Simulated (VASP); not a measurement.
# SnGeO4 (Cmmm) in VASP: notebook, part 2 of 2

VASP 6.6.1.

### Step 4. Band structure, PBEsol

This run uses another cell than the first one, of 10.78 Å³/atom, 1.143 times its volume.

File POSCAR:

```
SnGeO4                                  
1.0
    0.0000000000      0.0000000000      3.0604746393
    4.5967918352      0.0397127318      0.0000000000
    0.0397127318      4.5967918352      0.0000000000
  Ge              Sn              O             
     1     1     4
Direct
     0.5000000000000000    0.5000000000000000    0.5000000000000000
     1.0000000000000000    0.0000000000000000    0.0000000000000000
     0.5000000000000000    0.2081812987166083    0.7918187012833916
     0.5000000000000000    0.7918187012833916    0.2081812987166083
     0.0000000000000000    0.3169298638832538    0.3169298638832538
     1.0000000000000000    0.6830701361167462    0.6830701361167462
```

File INCAR.step1:

```
ALGO = Normal ; EDIFF = 1E-6
ENCUT = 520 ; GGA = PS
ISIF = 2 ; ISMEAR = 0
KPAR = 2 ; LASPH = True
LCHARG = True ; LREAL = False
LWAVE = False ; NBANDS = 35
NELM = 60 ; PREC = Accurate
SIGMA = 0.02
```

File KPOINTS.step1:

```
k-points
0
Gamma
  4 3 3
```

File INCAR.step2:

```
ALGO = Normal ; EDIFF = 1E-6
ENCUT = 520 ; GGA = PS
ICHARG = 11 ; ISIF = 2
ISMEAR = 0 ; KPAR = 2
LASPH = True ; LCHARG = False
LREAL = False ; LWAVE = False
NBANDS = 35 ; NELM = 60
PREC = Accurate ; SIGMA = 0.05
```

File KPOINTS.step2:

```
path GXMGZRAZ,XR,MA
10
line-mode
reciprocal
 0.0000000000  0.0000000000  0.0000000000  G
 0.0000000000  0.0000000000  0.5000000000  X

 0.0000000000  0.0000000000  0.5000000000  X
 0.0000000000  0.5000000000  0.5000000000  M

 0.0000000000  0.5000000000  0.5000000000  M
 0.0000000000  0.0000000000  0.0000000000  G

 0.0000000000  0.0000000000  0.0000000000  G
 0.5000000000  0.0000000000  0.0000000000  Z

 0.5000000000  0.0000000000  0.0000000000  Z
 0.5000000000  0.0000000000  0.5000000000  R

 0.5000000000  0.0000000000  0.5000000000  R
 0.5000000000  0.5000000000  0.5000000000  A

 0.5000000000  0.5000000000  0.5000000000  A
 0.5000000000  0.0000000000  0.0000000000  Z

 0.0000000000  0.0000000000  0.5000000000  X
 0.5000000000  0.0000000000  0.5000000000  R

 0.0000000000  0.5000000000  0.5000000000  M
 0.5000000000  0.5000000000  0.5000000000  A
```

Command:

```sh
$ cat potpaw_PBE.64/Ge_d/POTCAR potpaw_PBE.64/Sn_d/POTCAR potpaw_PBE.64/O/POTCAR > POTCAR
$ cp INCAR.step1 INCAR
$ cp KPOINTS.step1 KPOINTS
$ mpirun -np 2 vasp_std > vasp.out
$ cp INCAR.step2 INCAR
$ cp KPOINTS.step2 KPOINTS
$ mpirun -np 2 vasp_std > vasp.out
```

It took 61 s on 2 MPI ranks of Intel Xeon Platinum 8488C (Sapphire Rapids), shared host; peak memory 0.29 GiB.

Results (log left out):

* Band gap on the k mesh: 0.94 eV, direct
* Band gap along the path: 0.94 eV, direct

Levels at the corners of the path, in eV from the valence-band top:
```
point  band 22  band 23  band 24  band 25  band 26  band 27  band 28  band 29  band 30  band 31
    Γ    -1.80    -1.57    -0.83    -0.80     0.00     0.94     5.53     5.68     6.93     9.85
    X    -2.36    -1.76    -1.31    -0.68    -0.67     3.99     4.40     6.82     7.21     9.95
    X    -2.36    -1.76    -1.31    -0.68    -0.67     3.99     4.40     6.82     7.21     9.95
    M    -2.19    -1.89    -1.66    -1.58    -0.79     4.11     4.83     7.22     7.96    10.15
    M    -2.19    -1.89    -1.66    -1.58    -0.79     4.11     4.83     7.22     7.96    10.15
    Γ    -1.80    -1.57    -0.83    -0.80     0.00     0.94     5.53     5.68     6.93     9.85
    Γ    -1.80    -1.57    -0.83    -0.80     0.00     0.94     5.53     5.68     6.93     9.85
    Z    -2.67    -2.30    -1.70    -1.61    -1.41     5.70     5.95     8.85    10.70    10.76
    Z    -2.67    -2.30    -1.70    -1.61    -1.41     5.70     5.95     8.85    10.70    10.76
    R    -2.11    -1.39    -1.36    -1.10    -0.72     6.03     6.10     7.29     8.36    11.16
    R    -2.11    -1.39    -1.36    -1.10    -0.72     6.03     6.10     7.29     8.36    11.16
    A    -2.60    -1.30    -1.21    -1.00    -0.74     4.01     4.57     8.74     9.57    10.62
    A    -2.60    -1.30    -1.21    -1.00    -0.74     4.01     4.57     8.74     9.57    10.62
    Z    -2.67    -2.30    -1.70    -1.61    -1.41     5.70     5.95     8.85    10.70    10.76
    X    -2.36    -1.76    -1.31    -0.68    -0.67     3.99     4.40     6.82     7.21     9.95
    R    -2.11    -1.39    -1.36    -1.10    -0.72     6.03     6.10     7.29     8.36    11.16
    M    -2.19    -1.89    -1.66    -1.58    -0.79     4.11     4.83     7.22     7.96    10.15
    A    -2.60    -1.30    -1.21    -1.00    -0.74     4.01     4.57     8.74     9.57    10.62
```

Caveat: the k mesh is coarse (spacing up to 0.51 Å⁻¹), so the values aren't converged; the log is that of the step along the path at fixed density, whose energy, stress, charges and moments have no meaning; the PAW data sets were made with another functional, which shifts forces and pressure a little; spin-orbit coupling is left out, which moves the levels of the heavy elements. Expect the measured gap to be larger: semilocal functionals such as PBEsol lack the derivative discontinuity.

### Step 5. Band structure, PBE

This run uses another cell than the first one, of 11.14 Å³/atom, 1.182 times its volume.

File INCAR:

```
SYSTEM = SnGeO4
  PREC = Accurate
  ENCUT = 520
  EDIFF = 1E-6
  ISMEAR = 0
  SIGMA = 0.02
  LREAL = .False.
  LASPH = .True.
  NELM = 100
  ALGO = Fast
  ISIF = 2
  LWAVE = .False.
  LCHARG = .False.
  GGA = PE
  NBANDS = 35
  KPAR = 2
```

File KPOINTS:

```
regular mesh
0
Gamma
  11 7 7
  0 0 0
```

File POSCAR:

```
SnGeO4                                  
1.0
    0.0000000000      0.0000000000      3.0859649024
    4.6544785575      0.0414443812      0.0000000000
    0.0414443812      4.6544785575      0.0000000000
  Ge              Sn              O             
     1     1     4
Direct
     0.5000000000000000    0.5000000000000000    0.5000000000000000
     0.0000000000000000    0.0000000000000000    0.0000000000000000
     0.5000000000000000    0.2075499483039645    0.7924500516960358
     0.5000000000000000    0.7924500516960358    0.2075499483039645
     0.0000000000000000    0.3170757082518982    0.3170757082518982
     0.0000000000000000    0.6829242917481019    0.6829242917481019
```

File KPOINTS_OPT:

```
path GXMGZRAZ,XR,MA
15
line-mode
reciprocal
 0.0000000000  0.0000000000  0.0000000000  G
 0.0000000000  0.0000000000  0.5000000000  X

 0.0000000000  0.0000000000  0.5000000000  X
 0.0000000000  0.5000000000  0.5000000000  M

 0.0000000000  0.5000000000  0.5000000000  M
 0.0000000000  0.0000000000  0.0000000000  G

 0.0000000000  0.0000000000  0.0000000000  G
 0.5000000000  0.0000000000  0.0000000000  Z

 0.5000000000  0.0000000000  0.0000000000  Z
 0.5000000000  0.0000000000  0.5000000000  R

 0.5000000000  0.0000000000  0.5000000000  R
 0.5000000000  0.5000000000  0.5000000000  A

 0.5000000000  0.5000000000  0.5000000000  A
 0.5000000000  0.0000000000  0.0000000000  Z

 0.0000000000  0.0000000000  0.5000000000  X
 0.5000000000  0.0000000000  0.5000000000  R

 0.0000000000  0.5000000000  0.5000000000  M
 0.5000000000  0.5000000000  0.5000000000  A
```

Command:

```sh
$ cat potpaw_PBE.64/Ge_d/POTCAR potpaw_PBE.64/Sn_d/POTCAR potpaw_PBE.64/O/POTCAR > POTCAR
$ mpirun -np 2 vasp_std > vasp.out
```

It took 2.3 min on 2 MPI ranks of AMD EPYC 9R45 (Zen 5), shared host; peak memory 0.4 GiB.

It converged, with:

```yaml
Free_energy: -37.6227 eV
Pressure: 0.3 GPa
Largest_force: 0.017 eV/Å
Band_gap_on_the_k_mesh: 0.64 eV, direct
Band_gap_along_the_path: 0.64 eV, direct
```

Forces on the atoms (eV/Å):
```
Ge   0.000  0.000  0.000
Sn   0.000  0.000  0.000
O   -0.002  0.002  0.000
O    0.002 -0.002  0.000
O    0.012  0.012  0.000
O   -0.012 -0.012  0.000
```

Levels at the corners of the path, in eV from the valence-band top:
| point | band 22 | band 23 | band 24 | band 25 | band 26 | band 27 | band 28 | band 29 | band 30 | band 31 |
| --- | --- | --- | --- | --- | --- | --- | --- | --- | --- | --- |
| Γ | -1.74 | -1.53 | -0.80 | -0.75 | 0.00 | 0.64 | 5.55 | 5.56 | 6.95 | 9.80 |
| X | -2.25 | -1.70 | -1.29 | -0.66 | -0.63 | 3.70 | 4.14 | 6.78 | 7.24 | 9.77 |
| X | -2.25 | -1.70 | -1.29 | -0.66 | -0.63 | 3.70 | 4.14 | 6.78 | 7.24 | 9.77 |
| M | -2.05 | -1.82 | -1.62 | -1.49 | -0.76 | 3.83 | 4.57 | 7.12 | 7.89 | 9.98 |
| M | -2.05 | -1.82 | -1.62 | -1.49 | -0.76 | 3.83 | 4.57 | 7.12 | 7.89 | 9.98 |
| Γ | -1.74 | -1.53 | -0.80 | -0.75 | 0.00 | 0.64 | 5.55 | 5.56 | 6.95 | 9.80 |
| Γ | -1.74 | -1.53 | -0.80 | -0.75 | 0.00 | 0.64 | 5.55 | 5.56 | 6.95 | 9.80 |
| Z | -2.57 | -2.13 | -1.57 | -1.53 | -1.33 | 5.38 | 5.68 | 8.81 | 10.48 | 10.67 |
| Z | -2.57 | -2.13 | -1.57 | -1.53 | -1.33 | 5.38 | 5.68 | 8.81 | 10.48 | 10.67 |
| R | -1.99 | -1.33 | -1.31 | -1.02 | -0.73 | 5.70 | 5.83 | 7.18 | 8.18 | 10.98 |
| R | -1.99 | -1.33 | -1.31 | -1.02 | -0.73 | 5.70 | 5.83 | 7.18 | 8.18 | 10.98 |
| A | -2.51 | -1.23 | -1.16 | -0.95 | -0.70 | 3.83 | 4.37 | 8.74 | 9.52 | 10.41 |
| A | -2.51 | -1.23 | -1.16 | -0.95 | -0.70 | 3.83 | 4.37 | 8.74 | 9.52 | 10.41 |
| Z | -2.57 | -2.13 | -1.57 | -1.53 | -1.33 | 5.38 | 5.68 | 8.81 | 10.48 | 10.67 |
| X | -2.25 | -1.70 | -1.29 | -0.66 | -0.63 | 3.70 | 4.14 | 6.78 | 7.24 | 9.77 |
| R | -1.99 | -1.33 | -1.31 | -1.02 | -0.73 | 5.70 | 5.83 | 7.18 | 8.18 | 10.98 |
| M | -2.05 | -1.82 | -1.62 | -1.49 | -0.76 | 3.83 | 4.57 | 7.12 | 7.89 | 9.98 |
| A | -2.51 | -1.23 | -1.16 | -0.95 | -0.70 | 3.83 | 4.37 | 8.74 | 9.52 | 10.41 |

Caveat: spin-orbit coupling is left out, which moves the levels of the heavy elements. PBE gaps usually lie below the measured ones, often by a third to a half.

### Step 6. The runs side by side

| level | cell | k mesh | mesh quality | gap on the mesh (eV) | pressure (GPa) | largest force (eV/Å) |
| --- | --- | --- | --- | --- | --- | --- |
| PBEsol | Cmmm, 10.67 Å³/atom | 11 × 7 × 7 | not flagged | 1.00 | 6.2 | 3.06 |
| PBEsol | Cmmm, 10.78 Å³/atom | 4 × 3 × 3 | coarse | 0.94 | - | - |
| PBE | Cmmm, 11.14 Å³/atom | 11 × 7 × 7 | not flagged | 0.64 | 0.3 | 0.02 |

Alike in all rows: task band structure; potentials or basis VASP PAW PBE potentials, release 64 (Ge_d, Sn_d, O); no spin polarisation; cutoff (eV) 520; smearing gaussian 0.02 eV.

Caveats: some runs use coarse meshes; spin-orbit coupling is left out, which moves the levels of the heavy elements; the PAW data sets were made with another functional, which shifts forces and pressure a little (some runs).

Total energies depend on the potentials used, so only differences within one code and one set of settings carry meaning.
